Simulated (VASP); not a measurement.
Method: PBE GGA, VASP's PBE PAW potentials (set 64) (plane waves; VASP 6.6.1).

VASP ran on this input.

File POSCAR:
```
CoO
1
    4.1748000000     2.0874000000     2.0874000000
    2.0874000000     4.1748000000     2.0874000000
    2.0874000000     2.0874000000     4.1748000000
Co O
2 2
Direct
  0.0000000000   0.0000000000   0.0000000000
  0.5000000000   0.5000000000   0.5000000000
  0.2500000000   0.2500000000   0.2500000000
  0.7500000000   0.7500000000   0.7500000000
```

**KPOINTS**
```
K-points
0
Gamma
 6 6 6
0 0 0
```

INCAR:
```
! general
SYSTEM =CoO
PREC   =Accurate
ENCUT  =400
LREAL  =.False.
LASPH  =.True.

! electronic loop
EDIFF  =1E-6
NELM   =100
ALGO   =Normal
LMAXMIX=4

! smearing
ISMEAR =-1
SIGMA  =0.01

! functional
GGA    =PE

! spin
ISPIN  =2
MAGMOM =3.0 -3.0 0.0 0.0

! ions
ISIF   =2

! output
LWAVE  =.False.
LCHARG =.False.
LORBIT =11
```

POTCAR, in this order: Co O (PBE.64 set). Program: vasp_std.

Problem. What will the output report for the number of irreducible k-points (NKPTS), largest plane-wave count, number of space-group operations, FFT grid (NGX, NGY, NGZ)?

Solution. 
```
Item                                           Value
--------------------------------------  ------------
number of irreducible k-points (NKPTS)            32
largest plane-wave count                         674
number of space-group operations                  12
FFT grid (NGX, NGY, NGZ)                36 × 36 × 36
```

The structure is a typed CoO crystal (Fm-3m). The cell was not relaxed at this level.
